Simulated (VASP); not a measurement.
Calculation: PBE GGA, VASP's PBE PAW potentials (set 64) (plane waves; VASP 6.6.1).

The input files of a VASP run:

### POSCAR
```
Hf
1
    1.6004587101    -2.6889134899     0.0000000000
    1.6004587101     2.6889134899     0.0000000000
    0.0000000000     0.0000000000     5.0587135128
Hf
2
Direct
  0.3333330000   0.6666670000   0.2500000000
  0.6666670000   0.3333330000   0.7500000000
```

**INCAR**
```
LCHARG  =  F
LWAVE  =  F
SYSTEM  =  Hf
ISMEAR  =  1   # Methfessel-Paxton
NELM  =  100   # most electronic steps
EDIFF  =  1E-7   # SCF stop (eV)
ALGO  =  Normal
SIGMA  =  0.1
PREC  =  Accurate
GGA  =  PE   # PBE
ENCUT  =  480
ISIF  =  2   # forces and stress, cell fixed
LASPH  =  T
LREAL  =  F   # projection in real space or not
LMAXMIX  =  6   # l cut-off of mixed one-centre charges
```

### KPOINTS
```
Automatic mesh
0
Gamma
12 12 8
0 0 0
```

POTCAR, in this order: Hf_pv (PBE.64 set). Program: vasp_std.

The resulting files:

OUTCAR:
```
 ion  position               nearest neighbor table
   1  0.333  0.667  0.250-   2 3.10   2 3.10   2 3.12   2 3.12   2 3.12   2 3.12
   2  0.667  0.333  0.750-   1 3.10   1 3.10   1 3.12   1 3.12   1 3.12   1 3.12
  LATTYP: Found a base centered orthorhombic cell.
 ALAT       =     3.2009174202
 B/A-ratio  =     1.6800892600
 C/A-ratio  =     1.5803948833
 Subroutine PRICEL returns:
 Original cell was already a primitive cell.
 Subroutine GETGRP returns: Found  8 space group operations
The static configuration has the point symmetry C_2h.
 The point group associated with its full space group is D_2h.
The dynamic configuration has the point symmetry C_2h.
 Subroutine INISYM returns: Found  8 space group operations
 Subroutine IBZKPT returns following result:
 Found    215 irreducible k-points:

 Following reciprocal coordinates:
            Coordinates               Weight
  0.000000  0.000000  0.000000      1.000000
  0.083333  0.000000  0.000000      4.000000
  0.166667  0.000000  0.000000      4.000000
  0.250000  0.000000  0.000000      4.000000
  0.333333  0.000000  0.000000      4.000000
  0.416667  0.000000  0.000000      4.000000
  0.500000  0.000000  0.000000      2.000000
  0.083333  0.083333  0.000000      2.000000
  0.166667  0.083333  0.000000      4.000000
  0.250000  0.083333  0.000000      4.000000
  0.333333  0.083333  0.000000      4.000000
  0.416667  0.083333  0.000000      4.000000
  0.500000  0.083333  0.000000      4.000000
 -0.416667  0.083333  0.000000      4.000000
 -0.333333  0.083333  0.000000      4.000000
 -0.250000  0.083333  0.000000      4.000000
 -0.166667  0.083333  0.000000      4.000000
 -0.083333  0.083333  0.000000      2.000000
  0.166667  0.166667  0.000000      2.000000
  0.250000  0.166667  0.000000      4.000000
  0.333333  0.166667  0.000000      4.000000
...
```

**OSZICAR**
```
       N       E                     dE             d eps       ncg     rms          rms(c)
DAV:   1     0.458547255798E+02    0.45855E+02   -0.11339E+04  6044   0.129E+03
DAV:   2    -0.185822938955E+02   -0.64437E+02   -0.63090E+02  7496   0.261E+02
DAV:   3    -0.204865204643E+02   -0.19042E+01   -0.18602E+01  8184   0.301E+01
DAV:   4    -0.205036726038E+02   -0.17152E-01   -0.17145E-01  6842   0.352E+00
DAV:   5    -0.205039311808E+02   -0.25858E-03   -0.25856E-03  8286   0.351E-01    0.666E+01
DAV:   6    -0.200067956219E+02    0.49714E+00   -0.46892E-01  6332   0.536E+00    0.393E+01
DAV:   7    -0.198318867927E+02    0.17491E+00   -0.78152E-01  6404   0.663E+00    0.197E+00
DAV:   8    -0.198231499622E+02    0.87368E-02   -0.50079E-02  6572   0.173E+00    0.181E-01
DAV:   9    -0.198232531763E+02   -0.10321E-03   -0.10638E-03  8318   0.261E-01    0.202E-01
DAV:  10    -0.198232438637E+02    0.93125E-05   -0.65600E-05  6752   0.663E-02    0.325E-01
DAV:  11    -0.198232445602E+02   -0.69642E-06   -0.10712E-05  7406   0.268E-02    0.165E-02
DAV:  12    -0.198232449781E+02   -0.41792E-06   -0.80146E-07  7806   0.708E-03    0.127E-02
DAV:  13    -0.198232447416E+02    0.23647E-06   -0.45174E-08  4690   0.184E-03    0.377E-03
DAV:  14    -0.198232446718E+02    0.69855E-07   -0.63234E-09  4066   0.801E-04
   1 F= -.19823245E+02 E0= -.19823277E+02  d E =0.975311E-04
```

**OUTCAR**
```
------------------------ aborting loop because EDIFF is reached ----------------------------------------
  FORCE on cell =-STRESS in cart. coord.  units (eV):
  Direction    XX          YY          ZZ          XY          YZ          ZX
  --------------------------------------------------------------------------------------
  Total        0.5526876      1.6689051      0.5490784      0.0000000      0.0000000      0.0000000
  in kB       20.3375646     61.4116587     20.2047533      0.0000000      0.0000000      0.0000000
  external PRESSURE =      33.9846588 kB  Pullay stress =       0.0000000 kB
  volume of cell :       43.54
      direct lattice vectors                 reciprocal lattice vectors
     1.600458710 -2.688913490  0.000000000     0.312410434 -0.185948712  0.000000000
     1.600458710  2.688913490  0.000000000     0.312410434  0.185948712  0.000000000
     0.000000000  0.000000000  5.058713513     0.000000000  0.000000000  0.197678718
 POSITION                                       TOTAL-FORCE (eV/Angst)
 -----------------------------------------------------------------------------------
      1.60046      0.89631      1.26468         0.000000      0.084592      0.000000
      1.60046     -0.89631      3.79404         0.000000     -0.084592      0.000000
 -----------------------------------------------------------------------------------
    total drift:                               -0.000000     -0.000000      0.000000
  FREE ENERGIE OF THE ION-ELECTRON SYSTEM (eV)
  ---------------------------------------------------
  free  energy   TOTEN  =       -19.8232446718 eV

  energy  without entropy=      -19.8233422028  energy(sigma->0) =      -19.82327718
```
(Selected blocks of OUTCAR.)

The compound is Hf in the hcp structure. This cell was strained or had an atom moved on purpose.
